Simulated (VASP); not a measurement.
These are HSE06 screened hybrid, VASP's PBE PAW potentials (set 64) (plane waves; VASP) values and carry that method's errors.

Input for VASP

POSCAR:
```
GaS
1
    3.5037780000     0.0000000000     0.0000000000
   -1.7518890000     3.0343610000     0.0000000000
    0.0000000000     0.0000000000    15.6158950000
Ga S
4 4
Direct
  0.3333330000   0.6666670000   0.3264500000
  0.6666670000   0.3333330000   0.6735500000
  0.6666670000   0.3333330000   0.8264500000
  0.3333330000   0.6666670000   0.1735500000
  0.3333330000   0.6666670000   0.8931500000
  0.6666670000   0.3333330000   0.1068500000
  0.6666670000   0.3333330000   0.3931500000
  0.3333330000   0.6666670000   0.6068500000
```

**KPOINTS**
```
Automatic mesh
0
Gamma
4 4 1
0 0 0
```

INCAR:
```
SYSTEM = GaS
PREC = Accurate; ENCUT = 300; LREAL = .False.
LASPH = .True.; ISYM = 3
EDIFF = 1E-6; NELM = 100; ALGO = Normal
LMAXMIX = 4
ISMEAR = -1; SIGMA = 0.02
GGA = PE; LHFCALC = .True.; AEXX = 0.25
HFSCREEN = 0.2; PRECFOCK = Fast
ISIF = 2
LWAVE = .False.; LCHARG = .False.
```

POTCAR, in this order: Ga_d S (PBE.64 set). Program: vasp_std.

Output

OUTCAR:
```
 ion  position               nearest neighbor table
   1  0.333  0.667  0.326-   7 2.28   7 2.28   7 2.28   4 2.39
   2  0.667  0.333  0.674-   8 2.28   8 2.28   8 2.28   3 2.39
   3  0.667  0.333  0.826-   5 2.28   5 2.28   5 2.28   2 2.39
   4  0.333  0.667  0.174-   6 2.28   6 2.28   6 2.28   1 2.39
   5  0.333  0.667  0.893-   3 2.28   3 2.28   3 2.28
   6  0.667  0.333  0.107-   4 2.28   4 2.28   4 2.28
   7  0.667  0.333  0.393-   1 2.28   1 2.28   1 2.28
   8  0.333  0.667  0.607-   2 2.28   2 2.28   2 2.28
  LATTYP: Found a hexagonal cell.
 ALAT       =     3.5037780000
 C/A-ratio  =     4.4568734092
 Subroutine PRICEL returns:
 Original cell was already a primitive cell.
 Subroutine GETGRP returns: Found 24 space group operations
The static configuration has the point symmetry D_3d.
 The point group associated with its full space group is D_6h.
The dynamic configuration has the point symmetry D_3d.
 Subroutine INISYM returns: Found 24 space group operations
 Subroutine IBZKPT returns following result:
 Found      4 irreducible k-points:

 Following reciprocal coordinates:
            Coordinates               Weight
  0.000000  0.000000  0.000000      1.000000
...
```

**OSZICAR**
```
       N       E                     dE             d eps       ncg     rms          rms(c)
DAV:   1    -0.172475371761E+04   -0.17248E+04   -0.27148E+04   381   0.197E+03
DAV:   2    -0.231448998559E+04   -0.58974E+03   -0.57341E+03   392   0.540E+02
DAV:   3    -0.242214914753E+04   -0.10766E+03   -0.10318E+03   448   0.157E+02
DAV:   4    -0.242986616651E+04   -0.77170E+01   -0.76524E+01   451   0.426E+01
DAV:   5    -0.408961511265E+02    0.23890E+04   -0.18539E+01   496   0.482E+01    0.137E+01
DAV:   6    -0.398001658386E+02    0.10960E+01   -0.44755E+00   403   0.145E+01    0.842E+00
DAV:   7    -0.398160607978E+02   -0.15895E-01   -0.19756E+00   480   0.569E+00    0.855E+00
DAV:   8    -0.398070932665E+02    0.89675E-02   -0.13391E-01   443   0.202E+00    0.648E+00
DAV:   9    -0.397892557501E+02    0.17838E-01   -0.32565E-02   472   0.135E+00    0.400E+00
DAV:  10    -0.397853286573E+02    0.39271E-02   -0.12636E-02   435   0.847E-01    0.221E+00
DAV:  11    -0.397843345769E+02    0.99408E-03   -0.27203E-03   512   0.668E-01    0.120E+00
DAV:  12    -0.397840456097E+02    0.28897E-03   -0.87767E-04   448   0.409E-01    0.627E-01
DAV:  13    -0.397840321313E+02    0.13478E-04   -0.43726E-04   464   0.226E-01    0.339E-01
DAV:  14    -0.397840600452E+02   -0.27914E-04   -0.13750E-04   424   0.175E-01    0.185E-01
DAV:  15    -0.397840838716E+02   -0.23826E-04   -0.56121E-05   424   0.106E-01    0.976E-02
DAV:  16    -0.397840994167E+02   -0.15545E-04   -0.26880E-05   411   0.687E-02    0.493E-02
DAV:  17    -0.397841083508E+02   -0.89341E-05   -0.10876E-05   416   0.538E-02    0.245E-02
DAV:  18    -0.397841130207E+02   -0.46699E-05   -0.52255E-06   408   0.316E-02    0.116E-02
DAV:  19    -0.397841153743E+02   -0.23536E-05   -0.21487E-06   296   0.235E-02    0.632E-03
DAV:  20    -0.397841165108E+02   -0.11365E-05   -0.97778E-07   264   0.147E-02    0.383E-03
DAV:  21    -0.397841170845E+02   -0.57365E-06   -0.64646E-07   240   0.115E-02
   1 F= -.39784117E+02 E0= -.39784117E+02  d E =-.898653E-12
```

**OUTCAR**
```
------------------------ aborting loop because EDIFF is reached ----------------------------------------
  FORCE on cell =-STRESS in cart. coord.  units (eV):
  Direction    XX          YY          ZZ          XY          YZ          ZX
  --------------------------------------------------------------------------------------
  Total        7.4103778      7.4103790      6.3840530      0.0000000     -0.0000000      0.0000000
  in kB       71.5122143     71.5122257     61.6078935      0.0000000     -0.0000000      0.0000000
  external PRESSURE =      68.2107778 kB  Pullay stress =       0.0000000 kB
  volume of cell :      166.02
      direct lattice vectors                 reciprocal lattice vectors
     3.503778000  0.000000000  0.000000000     0.285406210  0.164779339  0.000000000
    -1.751889000  3.034361000  0.000000000     0.000000000  0.329558678  0.000000000
     0.000000000  0.000000000 15.615895000     0.000000000  0.000000000  0.064037316
  FREE ENERGIE OF THE ION-ELECTRON SYSTEM (eV)
  ---------------------------------------------------
  free  energy   TOTEN  =       -39.7841170845 eV

  energy  without entropy=      -39.7841170845  energy(sigma->0) =      -39.78411708

  exchange ACFDT corr.  =         0.00000000  see jH, gK, PRB 81, 115126
```
(Selected blocks of OUTCAR.)

At this cut-off the stress carries a Pulay error, which pulls relaxed volumes low.

The structure comes from a computed database's GaS entry; how it stands against other phases isn't given here. The cell was not relaxed at this level. The k-mesh is coarse (spacing up to 0.52 per Å, 2π included), so the numbers may not be converged in it. The run is one of a series of settings (KPOINTS 4×4×1 Γ-centred mesh against the base run), some of them coarse on purpose.
